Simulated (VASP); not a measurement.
# TiBr3 in VASP: further runs

Runs on TiBr3. Level: PBEsol. Tasks: single point.

Program: VASP 6.6.1. These are calculated values, not measurements. Logs are shortened: lines on timing, memory, paths and dates and some standing lists are left out, and cuts for length are marked.

**1. The cell of the first run**

Symmetry: Pm-3m, No. 221, cubic system. The conventional cell has a = 5.037 Å, b = 5.037 Å, c = 5.037 Å, α = 90.00°, β = 90.00°, γ = 90.00°. Within 3.3 Å of Ti (site symmetry m-3m) lie 6 Br at 2.52 Å. Br (site symmetry 4/mmm) has 2 Ti at 2.52 Å within 3.3 Å.

**2. Single point, PBEsol, collinear spin**

The input, INCAR:

```
SYSTEM = TiBr3
PREC = Accurate ; ENCUT = 520
EDIFF = 1E-6 ; ISMEAR = 0
SIGMA = 0.05 ; LREAL = .False.
LASPH = .True. ; NELM = 150
ALGO = Normal ; ISIF = 2
LWAVE = .False. ; LCHARG = .False.
ISPIN = 2 ; MAGMOM = 0.44 0 0 0
LORBIT = 11 ; LMAXMIX = 4
GGA = PS ; NBANDS = 28
```

The input, KPOINTS:

```
Automatic mesh
0
Gamma
  6 6 6
  0 0 0
```

The input, POSCAR:

```
TiBr3
1.0
    5.0365250566      0.0000000000      0.0000000000
    0.0000000000      5.0365250566      0.0000000000
    0.0000000000      0.0000000000      5.0365250566
Ti Br
1 3
Direct
    0.0000000000      0.0000000000      0.0000000000
    0.5000000000      0.0000000000      0.0000000000
    0.0000000000      0.0000000000      0.5000000000
    0.0000000000      0.5000000000      0.0000000000
```

Potentials or basis: VASP PAW PBE potentials, release 64 (Ti_sv, Br).

Command:

```
$ cat potpaw_PBE.64/Ti_sv/POTCAR potpaw_PBE.64/Br/POTCAR > POTCAR
$ mpirun -np 1 vasp_std > vasp.out
```

OUTCAR:

```text
SYSTEM = TiBr3
   PREC = Accurate
   ENCUT = 520
   EDIFF = 1E-6
   ISMEAR = 0
   LREAL = .False.
   LASPH = .True.
   NELM = 150
   ISIF = 2
   ISPIN = 2
   LORBIT = 11
   GGA = PS

 ion  position               nearest neighbor table
   1  0.000  0.000  0.000-   2 2.52   3 2.52   4 2.52   3 2.52   4 2.52   2 2.52
   2  0.500  0.000  0.000-   1 2.52   1 2.52
   3  0.000  0.000  0.500-   1 2.52   1 2.52
   4  0.000  0.500  0.000-   1 2.52   1 2.52

  LATTYP: Found a simple cubic cell.
 ALAT       =     5.0365250566

  Lattice vectors:

 A1 = (   5.0365250566,   0.0000000000,   0.0000000000)
 A2 = (   0.0000000000,   5.0365250566,   0.0000000000)
 A3 = (   0.0000000000,   0.0000000000,   5.0365250566)

Analysis of symmetry for initial positions (statically):
=====================================================================
 Subroutine PRICEL returns:
 Original cell was already a primitive cell.

 Routine SETGRP: Setting up the symmetry group for a
 simple cubic supercell.

 Subroutine GETGRP returns: Found 48 space group operations
 (whereof 48 operations were pure point group operations)
 out of a pool of 48 trial point group operations.

The static configuration has the point symmetry O_h .

Analysis of symmetry for dynamics (positions and initial velocities):
=====================================================================
 Subroutine PRICEL returns:
 Original cell was already a primitive cell.

 Routine SETGRP: Setting up the symmetry group for a
 simple cubic supercell.

 Subroutine GETGRP returns: Found 48 space group operations
 (whereof 48 operations were pure point group operations)
 out of a pool of 48 trial point group operations.

The dynamic configuration has the point symmetry O_h .

Analysis of structural, dynamic, and magnetic symmetry:
=====================================================================
 Subroutine PRICEL returns:
 Original cell was already a primitive cell.

 Routine SETGRP: Setting up the symmetry group for a
 simple cubic supercell.

 Subroutine GETGRP returns: Found 48 space group operations
 (whereof 48 operations were pure point group operations)
 out of a pool of 48 trial point group operations.

The overall configuration has the point symmetry O_h .

 Subroutine INISYM returns: Found 48 space group operations
 (whereof 48 operations are pure point group operations),
 and found     1 'primitive' translations

----------------------------------------------------------------------------------------

                                     Primitive cell

  volume of cell :     127.7594

  direct lattice vectors                    reciprocal lattice vectors
     5.036525057  0.000000000  0.000000000     0.198549593  0.000000000  0.000000000
     0.000000000  5.036525057  0.000000000     0.000000000  0.198549593  0.000000000
     0.000000000  0.000000000  5.036525057     0.000000000  0.000000000  0.198549593

  length of vectors
     5.036525057  5.036525057  5.036525057     0.198549593  0.198549593  0.198549593

  position of ions in fractional coordinates (direct lattice)
     0.000000000  0.000000000  0.000000000
     0.500000000  0.000000000  0.000000000
     0.000000000  0.000000000  0.500000000
     0.000000000  0.500000000  0.000000000

  ion indices of the primitive-cell ions
   primitive index   ion index
                 1           1
                 2           2
                 3           3
                 4           4

----------------------------------------------------------------------------------------

 KPOINTS: Automatic mesh

Automatic generation of k-mesh.
 Grid dimensions read from file:
 generate k-points for:    6    6    6

 Generating k-lattice:

  Cartesian coordinates                     Fractional coordinates (reciprocal lattice)
     0.033091599  0.000000000  0.000000000     0.166666667  0.000000000  0.000000000
     0.000000000  0.033091599  0.000000000     0.000000000  0.166666667  0.000000000
     0.000000000  0.000000000  0.033091599     0.000000000  0.000000000  0.166666667

  Length of vectors
     0.033091599  0.033091599  0.033091599

  Shift w.r.t. Gamma in fractional coordinates (k-lattice)
     0.000000000  0.000000000  0.000000000

 Subroutine IBZKPT returns following result:
 ===========================================

 Found     20 irreducible k-points:

 Following reciprocal coordinates:
            Coordinates               Weight
  0.000000  0.000000  0.000000      1.000000
  0.166667  0.000000  0.000000      6.000000
  0.333333  0.000000  0.000000      6.000000
  0.500000  0.000000  0.000000      3.000000
  0.166667  0.166667  0.000000     12.000000
  0.333333  0.166667  0.000000     24.000000
[... 12 lines left out ...]
  0.500000  0.500000  0.333333      6.000000
  0.500000  0.500000  0.500000      1.000000
   k-points           NKPTS =     20   k-points in BZ     NKDIM =     20   number of bands    NBANDS=     28
   number of dos      NEDOS =    301   number of ions     NIONS =      4
   total plane-waves  NPLWV =  64000
   dimension x,y,z NGX =    40 NGY =   40 NGZ =   40
   dimension x,y,z NGXF=    80 NGYF=   80 NGZF=   80
   ions per type =               1   3
   NGX,Y,Z   is equivalent  to a cutoff of  13.20, 13.20, 13.20 a.u.
   NGXF,Y,Z  is equivalent  to a cutoff of  26.41, 26.41, 26.41 a.u.
 SYSTEM =  TiBr3
   PREC   = accura    normal or accurate (medium, high low for compatibility)
   ISTART =      0    job   : 0-new  1-cont  2-samecut
   ICHARG =      2    charge: 1-file 2-atom 10-const
   ISPIN  =      2    spin polarized calculation?
   LNONCOLLINEAR =      F non collinear calculations
   LSORBIT =      F    spin-orbit coupling
   LASPH  =      T    aspherical Exc in radial PAW
   ENCUT  =  520.0 eV  38.22 Ry    6.18 a.u.   9.36  9.36  9.36*2*pi/ulx,y,z
   NELM   =    150;   NELMIN=  2; NELMDL= -5     # of ELM steps
   EDIFF  = 0.1E-05   stopping-criterion for ELM
   LREAL  =      F    real-space projection
   EDIFFG = 0.1E-04   stopping-criterion for IOM
   NSW    =      0    number of steps for IOM
   IBRION =     -1    ionic relax: 0-MD 1-quasi-New 2-CG
   NFREE  =      0    steps in history (QN), initial steepest desc. (CG)
   ISIF   =      2    stress and relaxation
   ISYM   =      2    0-nonsym 1-usesym 2-fastsym
   POTIM  = 0.5000    time-step for ionic-motion
   TEBEG  =    0.0;   TEEND  =   0.0 temperature during run
   PSTRESS=    0.0 pullay stress
   NELECT =      33.0000    total number of electrons
   NUPDOWN=      -1.0000    fix difference up-down
   EMIN   =  10.00;   EMAX   =-10.00  energy-range for DOS
   EFERMI =   0.00;   METHOD = LEGACY
   ISMEAR =     0;   SIGMA  =   0.05  broadening in eV -4-tet -1-fermi 0-gaus
   EFERMI_NEDOS =   21; number of points for ismear=-14 and -15
   IALGO  =     38    algorithm
   IMIX   =      4    mixing-type and parameters
     AMIX     =   0.40;   BMIX     =  1.00
     AMIX_MAG =   1.60;   BMIX_MAG =  1.00
  volume/ion in A,a.u.               =      31.94       215.54
  Fermi-wavevector in a.u.,A,eV,Ry     =   1.042594  1.970217 14.789558  1.087002
  Thomas-Fermi vector in A             =   2.177266
   LORBIT       =     11    0 simple, 1 ext, 2 COOP (PROOUT), +10 PAW based schemes
   GGA     = PS    functional components
   LHFCALC =     F    Hartree Fock is set to
   AEXX    =    0.0000 exact exchange contribution
   IVDW    =     0    specifies the selected vdW correction
   LEPSILON=     F    determine dielectric tensor
   LRPA    =     F    only Hartree local field effects (RPA)
 spin polarized calculation
 Gauss-broadening in eV      SIGMA  =   0.05
  energy-cutoff  :      520.00
  volume of cell :      127.76
 maximum number of plane-waves:      3468
 NGX is ok and might be reduce to    40
   NGX = 19   NGY = 19   NGZ = 19

 number of electron      32.9999995 magnetization       0.4998832

 Free energy of the ion-electron system (eV)
  ---------------------------------------------------
  ext. energy  EPLUGINS =         0.00000000
  ---------------------------------------------------
  free energy    TOTEN  =       -17.96858501 eV

  energy without entropy =      -17.96403610  energy(sigma->0) =      -17.96631055

 E-fermi :   1.7771     XC(G=0):  -7.9254

 val. band max:        1.7696704209   @ k =   0.1667   0.0000   0.0000
 cond. band min:       1.7805144547   @ k =   0.3333   0.1667   0.0000
 fundamental gap:      0.0108440338
 Fermi energy:         1.7770848281

 spin component 1

 k-point     1 :       0.0000    0.0000    0.0000
  band No.  band energies     occupation
      1     -56.5340      1.00000
      2     -32.8995      1.00000
      3     -32.8995      1.00000
      4     -32.8995      1.00000
      5     -14.4432      1.00000
      6     -13.5460      1.00000
[... 20 lines left out ...]
     27       9.7288      0.00000
[... 566 lines left out ...]
      5     -13.6579      1.00000
      6     -13.6579      1.00000
[... 20 lines left out ...]
     27      11.0299      0.00000
     28      11.0299      0.00000
 Fermi energy:         1.7770848281

 spin component 2

 k-point     1 :       0.0000    0.0000    0.0000
  band No.  band energies     occupation
      1     -56.1105      1.00000
      2     -32.4768      1.00000
      3     -32.4768      1.00000
      4     -32.4768      1.00000
      5     -14.4362      1.00000
      6     -13.5481      1.00000
[... 20 lines left out ...]
     27       9.8631      0.00000
[... 567 lines left out ...]
      6     -13.6586      1.00000
[... 20 lines left out ...]
     27      11.0551      0.00000
     28      11.0551      0.00000

------------------------ aborting loop because EDIFF is reached ----------------------------------------

  FORCE on cell =-STRESS in cart. coord.  units (eV):
  Direction    XX          YY          ZZ          XY          YZ          ZX
  --------------------------------------------------------------------------------------
  -------------------------------------------------------------------------------------
  Total        0.0554727      0.0554727      0.0554727      0.0000000     -0.0000000      0.0000000
  in kB        0.6956604      0.6956604      0.6956604      0.0000000     -0.0000000      0.0000000
  external PRESSURE =       0.6956604 kB  Pullay stress =       0.0000000 kB

 VOLUME and BASIS-vectors are now :
 -----------------------------------------------------------------------------
  energy-cutoff  :      520.00
  volume of cell :      127.76
      direct lattice vectors                 reciprocal lattice vectors
     5.036525057  0.000000000  0.000000000     0.198549593  0.000000000  0.000000000
     0.000000000  5.036525057  0.000000000     0.000000000  0.198549593  0.000000000
     0.000000000  0.000000000  5.036525057     0.000000000  0.000000000  0.198549593

 POSITION                                       TOTAL-FORCE (eV/Angst)
 -----------------------------------------------------------------------------------
      0.00000      0.00000      0.00000         0.000000      0.000000      0.000000
      2.51826      0.00000      0.00000         0.000000      0.000000      0.000000
      0.00000      0.00000      2.51826         0.000000      0.000000      0.000000
      0.00000      2.51826      0.00000         0.000000      0.000000      0.000000
 -----------------------------------------------------------------------------------
    total drift:                               -0.000000     -0.000000     -0.000000

  FREE ENERGIE OF THE ION-ELECTRON SYSTEM (eV)
  ---------------------------------------------------
  free  energy   TOTEN  =       -17.9685850103 eV

  energy  without entropy=      -17.9640360958  energy(sigma->0) =      -17.96631055

 total charge

# of ion       s       p       d       tot
------------------------------------------
    1        2.149   6.116   1.868  10.133
    2        1.599   3.261   0.020   4.880
    3        1.599   3.261   0.020   4.880
    4        1.599   3.261   0.020   4.880
--------------------------------------------------
tot          6.945  15.899   1.928  24.772

 magnetization (x)

# of ion       s       p       d       tot
------------------------------------------
    1        0.003   0.003   0.423   0.429
    2       -0.001  -0.009   0.003  -0.007
    3       -0.001  -0.009   0.003  -0.007
    4       -0.001  -0.009   0.003  -0.007
--------------------------------------------------
tot          0.002  -0.026   0.433   0.410
```

Run time: 3.5 min. Hardware: 1 thread of Intel Xeon 8259CL, shared host; peak memory 0.34 GiB.

Results:

| Item | Value |
| --- | --- |
| Free energy | -17.9686 eV |
| Pressure | 0.1 GPa |
| Net moment | 0.50 μB per cell |
| Site moments | Ti +0.43; Br -0.01 μB |
| Valence electrons inside the program's atomic spheres | Ti 10.13; Br 4.88 |

Caveat: a moment this small can come from the mesh or the smearing; the PAW data sets were made with another functional, which shifts forces and pressure a little; semilocal functionals often make such compounds metallic where correlation or magnetic order opens a gap, which also shifts bond lengths.

(Continued in part 2 of 2.)
